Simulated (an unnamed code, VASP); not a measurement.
**Cross-check of Cu9W10 (Cu(111) on W(110), film 4.2 A thick) between VASP and the unnamed code**

Wanted: the spread between two codes on one cell, functional and k mesh. The cell is taken from a series of runs on this material, whose earlier steps may have relaxed, scaled, displaced or heated it; both programs get it as it stands.

Method: plane waves, with VASP 6.6.1 beside it; PBE, in the unnamed code.

### Step 1. The structure

The cell holds 38 atoms: 20 W and 18 Cu. Cell: a = 5.282 Å, b = 6.942 Å, c = 27.154 Å, α = 90.0°, β = 90.0°, γ = 102.0°. It derives from W. As first built, before any earlier steps moved the atoms or strained the cell (in the runner's words): Cu(111) slab, 3 repeats (4.2 A between outer planes), strained in the plane by up to 3.3 % to a cell of 36 A^2 of W(110) (4 repeats);, lowest layers held; starting gap 2.2 A. Of 4 lateral registries the lowest after a short relaxation was kept. Relaxed with the MACE-MP-0b2 potential. Lattice constants are starting values near those of PBE. Vacuum lies along c.

### Step 2. The unnamed code: single point, PBE

The unnamed code runs on its default PAW (the set named soft_2) files.

With cell and atoms fixed, the geometry can't cause a difference; cores, projectors, grids and the points listed under the comparison can.

Contents of input.yaml:

```yaml
crystal:
  lattice:
    - [5.28172, 0.0, 0.0]
    - [-1.44047, 6.79044, 0.0]
    - [0.0, 0.0, 27.15374]
  atoms:
    - { symbol: W, position: [0.80712, 0.60129, 0.25786] }
    - { symbol: W, position: [0.49272, 0.49918, 0.34047] }
    - { symbol: W, position: [0.79755, 0.59824, 0.4235] }
    - { symbol: W, position: [0.50843, 0.50611, 0.50596] }
    - { symbol: W, position: [0.60471, 0.20504, 0.25783] }
    - { symbol: W, position: [0.29803, 0.09839, 0.33959] }
    - { symbol: W, position: [0.59813, 0.19883, 0.42358] }
    - { symbol: W, position: [0.30458, 0.10089, 0.50517] }
    - { symbol: W, position: [0.39555, 0.7979, 0.25825] }
    - { symbol: W, position: [0.09877, 0.69774, 0.34056] }
    - { symbol: W, position: [0.39748, 0.79853, 0.42374] }
    - { symbol: W, position: [0.08479, 0.69231, 0.50541] }
    - { symbol: W, position: [0.19568, 0.39698, 0.25862] }
    - { symbol: W, position: [0.8982, 0.29522, 0.34121] }
    - { symbol: W, position: [0.19932, 0.39867, 0.42382] }
    - { symbol: W, position: [0.89879, 0.29102, 0.50545] }
    - { symbol: W, position: [0.99127, 0.99921, 0.25854] }
    - { symbol: W, position: [0.70412, 0.90326, 0.34156] }
    - { symbol: W, position: [0.00032, 0.99818, 0.42364] }
    - { symbol: W, position: [0.69641, 0.90078, 0.50587] }
    - { symbol: Cu, position: [0.30476, 0.76524, 0.71676] }
    - { symbol: Cu, position: [0.97985, 0.64443, 0.79516] }
    - { symbol: Cu, position: [0.18278, 0.52508, 0.86942] }
    - { symbol: Cu, position: [0.04851, 0.06428, 0.71531] }
    - { symbol: Cu, position: [0.7838, 0.96438, 0.79234] }
    - { symbol: Cu, position: [0.01401, 0.8649, 0.86823] }
    - { symbol: Cu, position: [0.37569, 0.39207, 0.721] }
    - { symbol: Cu, position: [0.11568, 0.29376, 0.7958] }
    - { symbol: Cu, position: [0.34765, 0.19365, 0.86915] }
    - { symbol: Cu, position: [0.76155, 0.72701, 0.71788] }
    - { symbol: Cu, position: [0.46621, 0.6293, 0.79401] }
    - { symbol: Cu, position: [0.68524, 0.52849, 0.86918] }
    - { symbol: Cu, position: [0.58944, 0.10541, 0.71552] }
    - { symbol: Cu, position: [0.29516, 0.97769, 0.79181] }
    - { symbol: Cu, position: [0.50903, 0.85931, 0.86754] }
    - { symbol: Cu, position: [0.92097, 0.43067, 0.72129] }
    - { symbol: Cu, position: [0.63051, 0.30571, 0.7947] }
    - { symbol: Cu, position: [0.84197, 0.19039, 0.86968] }
kpoints:
  mp_grid: { grid: [4, 3, 1] }
hamiltonian:
  xc: pbe
scf:
  occupations: { method: fermi_dirac, width: 0.1 }
output:
  forces: true
  eigenvalues: true
```

The run is started by

```bash
$ dft run input.yaml --threads 9 --pin off --max-ram 76800MiB --backend cuda --events-out ev --progress --plain --runs-dir out
```

Numbers of over 12 decimals in the logs are rounded to 6 here.

What it wrote:

```text
Engine: dft, x86_64-unknown-linux-gnu
Pseudopotentials: kind: paw
Pseudopotential: W, paw, valence charge 14, recommended cutoff 420 eV (normal), W.paw
Pseudopotential: Cu, paw, valence charge 19, recommended cutoff 420 eV (normal), Cu.paw
Functional definition: PBE
  parameter kappa = 0.804
  parameter beta = 0.066725
  exchange = pbe_x(kappa = kappa, mu = beta*pi^2/3)
  correlation = pbe_c(beta = beta)
device memory: the entry about to start is reckoned to put 26.0 GiB on a device that reports 71.9 GiB free
GPU FFT provider: cuFFT
GPU libraries: cuBLAS 13.8.2, cuFFT 12.4.0, cuSOLVER 12.3.4
Crystal: 38 atoms, lattice volume = 973.874 Å³
Basis set: ecut = 420 eV, 18973 PW (Γ), exchange–correlation on 72×96×384 points (8 copies of the dense FFT grid, shifted against one another)
Bands: 374, of which v1, the nominal top of the filled ones, is band 311 counted from 1 (310 counted from 0)
Symmetry: 1 space group operations
Space group: P1 (ITA 1), of the structure as read, at distance tolerance 9.9e-5 Å
k-points: 7 of 12 (time reversal used)
Non-local potential: W, projectors of the file, l = 0: 3, l = 1: 2, l = 2: 2, l = 3: 1
Non-local potential: Cu, projectors of the file, l = 0: 3, l = 1: 2, l = 2: 3, l = 3: 1
PAW form: soft (Blöchl's): semilocal exchange-correlation on the pseudo side does not see the compensation charge
PAW one-centre angular grid: W, 590 points (default); XC on 64 Gauss nodes
PAW one-centre angular grid: Cu, 590 points (default); XC on 64 Gauss nodes
Initial density: superposition of atomic densities (neutral atoms: chi_scale 0, normalization atom), corrected by the library's trained network
Initial wavefunctions: pseudopotential atomic-orbital guess
GPU buffer pool allocated for 331776 grid points (all kernels)
GPU transforms: local potential and band sums: pruned to the plane-wave sphere, on 36×45×192
Functional: x = pbe(κ = 0.804, μ = 0.219515), c = pbe(β = 0.066725)
SCF iter   1: F=—  HF=-326929.040473 eV  |F-HF|=—  |Δ(HF+E_count)|=         —  Δρ=9.58e-3  dr2=2.29e1  ethr=1.77e-3  ⟨swp⟩=7.1  Hψ=10596  notcnv=0  defer=7
preconditioner: auto → LDOS  [metal: Δε(μ)=0.005 eV  Ē_g=4.940 eV  σ=0.100 eV  W_gap=0.01  n_scr=270 (ndim 8)  ℏωp=21.2 eV  f_vac=0.363  D(μ)=22.62/eV (n_scr^D=148)  β→1.0]
SCF iter   2: F=—  HF=-326928.609107 eV  |F-HF|=—  |Δ(HF+E_count)|=   4.31e-1  Δρ=3.12e-3  dr2=2.45e-1  ethr=1.77e-3  ⟨swp⟩=2.0  Hψ=3256  notcnv=0  defer=78
SCF iter   3: F=—  HF=-326928.629099 eV  |F-HF|=—  |Δ(HF+E_count)|=   2.00e-2  Δρ=3.99e-3  dr2=1.04e-1  ethr=3.93e-5  ⟨swp⟩=2.3  Hψ=4309  notcnv=0  defer=86
SCF iter   4: F=—  HF=-326928.622805 eV  |F-HF|=—  |Δ(HF+E_count)|=   6.29e-3  Δρ=2.72e-3  dr2=6.27e-2  ethr=1.67e-5  ⟨swp⟩=2.0  Hψ=4914  notcnv=0  defer=86
SCF iter   5: F=—  HF=-326928.610105 eV  |F-HF|=—  |Δ(HF+E_count)|=   1.27e-2  Δρ=8.23e-4  dr2=5.86e-3  ethr=1.01e-5  ⟨swp⟩=2.0  Hψ=3618  notcnv=0  defer=84
SCF iter   6: F=—  HF=-326928.607182 eV  |F-HF|=—  |Δ(HF+E_count)|=   2.92e-3  Δρ=2.44e-4  dr2=4.99e-4  ethr=9.42e-7  ⟨swp⟩=2.0  Hψ=3722  notcnv=0  defer=81
SCF iter   7: F=—  HF=-326928.603867 eV  |F-HF|=—  |Δ(HF+E_count)|=   3.32e-3  Δρ=7.15e-5  dr2=3.23e-5  ethr=8.02e-8  ⟨swp⟩=2.0  Hψ=3675  notcnv=0  defer=81
SCF iter   8: F=—  HF=-326928.611238 eV  |F-HF|=—  |Δ(HF+E_count)|=   7.37e-3  Δρ=4.28e-5  dr2=2.36e-5  ethr=5.20e-9  ⟨swp⟩=3.0  Hψ=5347  notcnv=0  defer=79
SCF iter   9: F=—  HF=-326928.611238 eV  |F-HF|=—  |Δ(HF+E_count)|=   3.02e-7  Δρ=2.47e-5  dr2=7.25e-6  ethr=3.80e-9  ⟨swp⟩=2.0  Hψ=3151  notcnv=0  defer=79
SCF iter  10: F=—  HF=-326928.611238 eV  |F-HF|=—  |Δ(HF+E_count)|=   1.63e-7  Δρ=8.23e-6  dr2=8.71e-7  ethr=1.17e-9  ⟨swp⟩=2.0  Hψ=3572  notcnv=0  defer=79
SCF iter  11: F=-326928.611238 eV  HF=-326928.611238 eV  |F-HF|=4.04e-7  |Δ(HF+E_count)|=   4.13e-9  Δρ=1.53e-6  dr2=1.76e-8  ethr=1.61e-11  ⟨swp⟩=11.3  Hψ=11751  notcnv=0
SCF 1 converged in 11 iterations: F = -326928.611238 eV  dr2 = 1.76e-8
  greatest PAW one-centre occupation: 1.000 electrons in one spin orbital (limit 2), on the Cu atom at site 20 (counted from 0), in its partial waves of l = 0
SCF converged after 11 iterations
Free energy (F): -326928.611238 eV
Harris-Foulkes:  -326928.611238 eV  (|F-HF|=4.04e-7)
Internal energy: -326927.931485 eV  (E = F + TS)
E sigma→0 (E₀):  -326928.271362 eV
Entropy (-TS):   -0.679753 eV (-17.888 meV/atom)
Fermi energy:    8.951273 eV
--- Per-component energies (eV) ---
  E_band       = -14429.941623
  E_kinetic    = 14329.764206
  E_local      = -490787.916524  (includes V_loc(G=0)·N_el)
  E_nonlocal   = 7080.649874
  E_hartree    = 236223.123464
  E_xc         = -6902.146326
  E_vxc        = -6790.386020  (∫ρ·V_xc dr)
  E_paw        = -201221.888364  (= ΣΔE_a)
  E_vpaw       = -10708.280355  (= ΣTr[D̂ρ^β])
  E_aug_tail   = 0.003780  (compensation charges beyond the density's cutoff)
  E_ewald      = 114350.478405
[...]
k-point 2: bands = [... 307 lower, 8.3426, 8.4334, 8.5116, 8.6104, 8.8732, 8.8820, 8.9694, 9.0465, ... 59 higher]
  k-point 6: bands = [... 307 lower, 8.9986, 9.1016, 9.1211, 9.2413, 9.2849, 9.4114, 9.4439, 9.5687, ... 59 higher]
```

Elapsed: 5.6 s, on 1 × NVIDIA H100 80GB HBM3 with 9 threads of AMD EPYC 7R13 (Zen 3), shared host; peak memory 1.3 GiB.

The column dr2 measures how far the density is from self-consistency, as an energy; F and HF (Harris–Foulkes) agree once it is small.

### Step 3. VASP: single point, PBE

The same cell, functional, mesh and smearing now go to VASP, with its own data sets.

Lines of VASP's logs that name or quote its potential files are left out.

Contents of INCAR:

```
SYSTEM = Cu9W10
PREC = Accurate
ENCUT = 520
EDIFF = 1E-06
NELM = 120
ISMEAR = -1
SIGMA = 0.1
LREAL = Auto
ALGO = Normal
GGA = PE
NBANDS = 188
LASPH = .TRUE.
LORBIT = 11
LWAVE = .FALSE.
LCHARG = .FALSE.
ISIF = 2
GGA_COMPAT = .FALSE.
KPAR = 4
```

Contents of POSCAR:

```
Cu9W10
1.0
    5.2817200000      0.0000000000      0.0000000000
   -1.4404700000      6.7904400000      0.0000000000
    0.0000000000      0.0000000000     27.1537400000
W Cu
20 18
Direct
    0.8071200000      0.6012900000      0.2578600000
    0.4927200000      0.4991800000      0.3404700000
    0.7975500000      0.5982400000      0.4235000000
    0.5084300000      0.5061100000      0.5059600000
    0.6047100000      0.2050400000      0.2578300000
    0.2980300000      0.0983900000      0.3395900000
    0.5981300000      0.1988300000      0.4235800000
    0.3045800000      0.1008900000      0.5051700000
    0.3955500000      0.7979000000      0.2582500000
    0.0987700000      0.6977400000      0.3405600000
    0.3974800000      0.7985300000      0.4237400000
    0.0847900000      0.6923100000      0.5054100000
    0.1956800000      0.3969800000      0.2586200000
    0.8982000000      0.2952200000      0.3412100000
    0.1993200000      0.3986700000      0.4238200000
    0.8987900000      0.2910200000      0.5054500000
    0.9912700000      0.9992100000      0.2585400000
    0.7041200000      0.9032600000      0.3415600000
    0.0003200000      0.9981800000      0.4236400000
    0.6964100000      0.9007800000      0.5058700000
    0.3047600000      0.7652400000      0.7167600000
    0.9798500000      0.6444300000      0.7951600000
    0.1827800000      0.5250800000      0.8694200000
    0.0485100000      0.0642800000      0.7153100000
    0.7838000000      0.9643800000      0.7923400000
    0.0140100000      0.8649000000      0.8682300000
    0.3756900000      0.3920700000      0.7210000000
    0.1156800000      0.2937600000      0.7958000000
    0.3476500000      0.1936500000      0.8691500000
    0.7615500000      0.7270100000      0.7178800000
    0.4662100000      0.6293000000      0.7940100000
    0.6852400000      0.5284900000      0.8691800000
    0.5894400000      0.1054100000      0.7155200000
    0.2951600000      0.9776900000      0.7918100000
    0.5090300000      0.8593100000      0.8675400000
    0.9209700000      0.4306700000      0.7212900000
    0.6305100000      0.3057100000      0.7947000000
    0.8419700000      0.1903900000      0.8696800000
```

Contents of KPOINTS:

```
Automatic mesh
0
Gamma
4 3 1
0 0 0
```

PAW data sets: W and Cu (PBE family, release 64).

The run is started by

```bash
$ mpirun -np 4 vasp_std
```

What it wrote:

```text
[banner, memory and clock lines left out]
running    4 mpi-ranks, on    1 nodes
[...]
LDA part: xc-table for (Slater+PW92), standard interpolation
 POSCAR, INCAR and KPOINTS ok, starting setup
[...]
entering main loop
       N       E                     dE             d eps       ncg     rms          rms(c)
DAV:   1     0.301989060149E+04    0.30199E+04   -0.12650E+05  2632   0.188E+03
DAV:   2     0.349653043830E+03   -0.26702E+04   -0.25524E+04  2632   0.459E+02
DAV:   3    -0.224017711069E+03   -0.57367E+03   -0.51176E+03  3628   0.233E+02
DAV:   4    -0.331230125406E+03   -0.10721E+03   -0.98074E+02  4440   0.100E+02
[...]
DAV:  41    -0.306451700432E+03   -0.45111E-05   -0.16042E-05  3176   0.386E-02    0.133E-02
DAV:  42    -0.306451701874E+03   -0.14428E-05   -0.45847E-06  2808   0.103E-02    0.889E-03
DAV:  43    -0.306451702836E+03   -0.96144E-06   -0.14757E-06  1752   0.891E-03
   1 F= -.30645170E+03 E0= -.30611270E+03  d E =-.678008E+00
```

From OUTCAR (step 3):

```text
  Total      -45.1643350    -39.3877688    -19.6149487     -2.7700345      0.5741658      0.0105166
  in kB      -74.3024709    -64.7991064    -32.2696915     -4.5571447      0.9445936      0.0173014
  external PRESSURE =     -57.1237563 kB  Pullay stress =       0.0000000 kB

 POSITION                                       TOTAL-FORCE (eV/Angst)
 -----------------------------------------------------------------------------------
      3.39684      4.08302      7.00186        -0.463380     -0.093117      0.953992
      1.88336      3.38965      9.24503         0.529218     -0.028637     -0.555336
      3.35069      4.06231     11.49961         0.016371      0.021144      0.578098
      1.95635      3.43671     13.73871        -0.489996     -0.416281     -0.756806
      2.89855      1.39231      7.00105        -0.306433     -0.304201      0.844438
      1.43238      0.66811      9.22114         0.193735      0.081440     -0.220987
      2.87275      1.35014     11.50178        -0.010186     -0.065885      0.535224
      1.46338      0.68509     13.71725        -0.264293     -0.095026     -0.499028
      0.93983      5.41809      7.01245         0.142682      0.083351      0.793180
     -0.48340      4.73796      9.24748        -0.015615      0.130128     -0.640281
      0.94912      5.42237     11.50613         0.032947      0.012607      0.530978
     -0.54941      4.70109     13.72377         0.636530      0.290245     -0.595757
      0.46169      2.69567      7.02250         0.220342      0.182842      0.535659
      4.31879      2.00467      9.26513        -0.225776      0.516102     -0.792900
[...]
-----------------------------------------------------------------------------------
    total drift:                               -0.001840      0.017581      0.007614

  FREE ENERGIE OF THE ION-ELECTRON SYSTEM (eV)
  ---------------------------------------------------
  free  energy   TOTEN  =      -306.4517028359 eV

  energy  without entropy=     -305.7736947153  energy(sigma->0) =     -306.11269878

[... 3 further parts left out ...]
[key lines of the parts left out:]
E-fermi :   2.1189
```

### Step 4. Side by side

Known differences besides the potentials themselves: the data sets hold 622 valence electrons in the unnamed code (on its default PAW (the set named soft_2) files) and 318 in VASP; the cutoff is 420 eV in the unnamed code and 520 eV in VASP (PREC = Accurate, projectors in real space). Total energies have different zeros and are not compared.

Forces on 9 of the 38 atoms, those with the largest forces and the largest differences (eV/Å; atoms numbered as in POSCAR):

```csv
atom,"unnamed code x, y, z","VASP x, y, z"
W1,"-0.506, -0.085, 0.780","-0.463, -0.093, 0.954"
W4,"-0.521, -0.451, -0.573","-0.490, -0.416, -0.757"
W5,"-0.334, -0.321, 0.666","-0.306, -0.304, 0.844"
W8,"-0.280, -0.105, -0.310","-0.264, -0.095, -0.499"
W9,"0.166, 0.109, 0.620","0.143, 0.083, 0.793"
W12,"0.682, 0.315, -0.402","0.637, 0.290, -0.596"
W14,"-0.236, 0.556, -0.754","-0.226, 0.516, -0.793"
W17,"0.436, -0.003, 0.394","0.412, 0.000, 0.587"
W18,"-0.501, -0.636, -0.946","-0.470, -0.589, -0.975"
```

The forces differ by 58 meV/Å r.m.s., which is 16.6 % of the r.m.s. force of 0.348 eV/Å (both taken over all components). Where the cell holds vacuum, a pressure given here is an average over it and none of the material.

### Step 5. Summary of results

```
r.m.s. force difference (single point, PBE) : 17 % of the r.m.s. force
```

In words: The r.m.s. force difference is 17 % of the r.m.s. force (single point, PBE), beyond the 3 % picked in this series as the mark of a large difference. The data sets hold unlike numbers of valence electrons (622 in the unnamed code and 318 in VASP), so part of the differences may come from the potentials. What causes the difference of the single point, PBE pair stays open here. How closely two codes agree says nothing of how well the functional describes the real material.

[Lines on the potential files, build, host, timing and source positions are cut from VASP's logs without a mark.]

[Logs are printed without paths, hosts, clocks, repeated set-up lines and the standing remarks that a program may print on its own settings, such as how far it seeks lower states.]

[Hosts, paths, dates, database ids (printed as entryN), source tags and the programs' standing remarks are cut or masked in the printed files.]

[VASP runs that did not converge can be left out without a line of their own.]
